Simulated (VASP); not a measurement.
Computed with PBEsol GGA, VASP's PBE PAW potentials (set 64) (plane waves; VASP).

Input for VASP

**KPOINTS**
```
Automatic
0
Gamma
  5 5 4
```

**INCAR**
```
EDIFF  =  1E-6   # SCF stop (eV)
LWAVE  =  F
LMAXMIX  =  4   # l cut-off of mixed one-centre charges
NSW  =  30
EDIFFG  =  -0.01   # ionic stop
NELM  =  100   # most electronic steps
PREC  =  Accurate
LCHARG  =  F
LASPH  =  T
LATTICE_CONSTRAINTS  =  .FALSE. .FALSE. .TRUE.
ISIF  =  3
ISMEAR  =  0   # Gaussian
GGA  =  PS
SIGMA  =  0.05
ENCUT  =  500   # plane-wave cut-off (eV)
SYSTEM  =  CdTe
IBRION  =  2
LREAL  =  F
ALGO  =  Normal   # blocked Davidson
```

### POSCAR
```
CdTe
1
    4.7195135600     0.0000000000     0.0000000000
    0.0000000000     4.7195135600     0.0000000000
    0.0000000000     0.0000000000     6.2509581171
Cd Te
2 2
Direct
  0.0000000000   0.0000000000   0.0000000000
  0.5000000000   0.5000000000   0.5000000000
  0.5000000000   0.0000000000   0.2500000000
  0.0000000000   0.5000000000   0.7500000000
```

POTCAR, in this order: Cd Te (PBE.64 set). Program: vasp_std.

Output of the run:

OSZICAR:
```
       N       E                     dE             d eps       ncg     rms          rms(c)
DAV:   1     0.224647874325E+03    0.22465E+03   -0.16057E+04   792   0.138E+03
DAV:   2     0.425883086924E+00   -0.22422E+03   -0.21931E+03   870   0.327E+02
DAV:   3    -0.113115190910E+02   -0.11737E+02   -0.11688E+02   942   0.753E+01
DAV:   4    -0.114622954125E+02   -0.15078E+00   -0.15073E+00  1014   0.752E+00
DAV:   5    -0.114638414959E+02   -0.15461E-02   -0.15460E-02   948   0.793E-01    0.757E+00
DAV:   6    -0.109791653460E+02    0.48468E+00   -0.12410E+00   846   0.119E+01    0.617E+00
DAV:   7    -0.109483773461E+02    0.30788E-01   -0.35608E-01   846   0.330E+00    0.254E+00
DAV:   8    -0.109459100663E+02    0.24673E-02   -0.28085E-02   876   0.193E+00    0.758E-01
DAV:   9    -0.109459088864E+02    0.11799E-05   -0.30757E-03   882   0.610E-01    0.205E-01
DAV:  10    -0.109458533871E+02    0.55499E-04   -0.47079E-04   864   0.222E-01    0.775E-02
DAV:  11    -0.109459064561E+02   -0.53069E-04   -0.33613E-04   854   0.146E-01    0.476E-02
DAV:  12    -0.109458931315E+02    0.13325E-04   -0.54320E-05   918   0.722E-02    0.320E-02
DAV:  13    -0.109458940356E+02   -0.90413E-06   -0.22603E-06   788   0.977E-03
   1 F= -.10945894E+02 E0= -.10945894E+02  d E =-.109459E+02
```

OUTCAR:
```
------------------------ aborting loop because EDIFF is reached ----------------------------------------
  FORCE on cell =-STRESS in cart. coord.  units (eV):
  Direction    XX          YY          ZZ          XY          YZ          ZX
  --------------------------------------------------------------------------------------
  Total       -0.8548563     -0.8548563     -0.0295927      0.0000000      0.0000000      0.0000000
  in kB       -9.8369995     -9.8369995     -0.3405286      0.0000000      0.0000000      0.0000000
  external PRESSURE =      -6.6715092 kB  Pullay stress =       0.0000000 kB
  volume of cell :      139.23
      direct lattice vectors                 reciprocal lattice vectors
     4.719513560  0.000000000  0.000000000     0.211886244  0.000000000  0.000000000
     0.000000000  4.719513560  0.000000000     0.000000000  0.211886244  0.000000000
     0.000000000  0.000000000  6.250958117     0.000000000  0.000000000  0.159975476
  FREE ENERGIE OF THE ION-ELECTRON SYSTEM (eV)
  ---------------------------------------------------
  free  energy   TOTEN  =       -10.9458940356 eV

  energy  without entropy=      -10.9458940356  energy(sigma->0) =      -10.94589404

 reached required accuracy - stopping structural energy minimisation
```
(Selected blocks of OUTCAR.)

The compound is CdTe in the zinc blende structure. This cell is a film held at an in-plane strain of +3 % and +3 %.
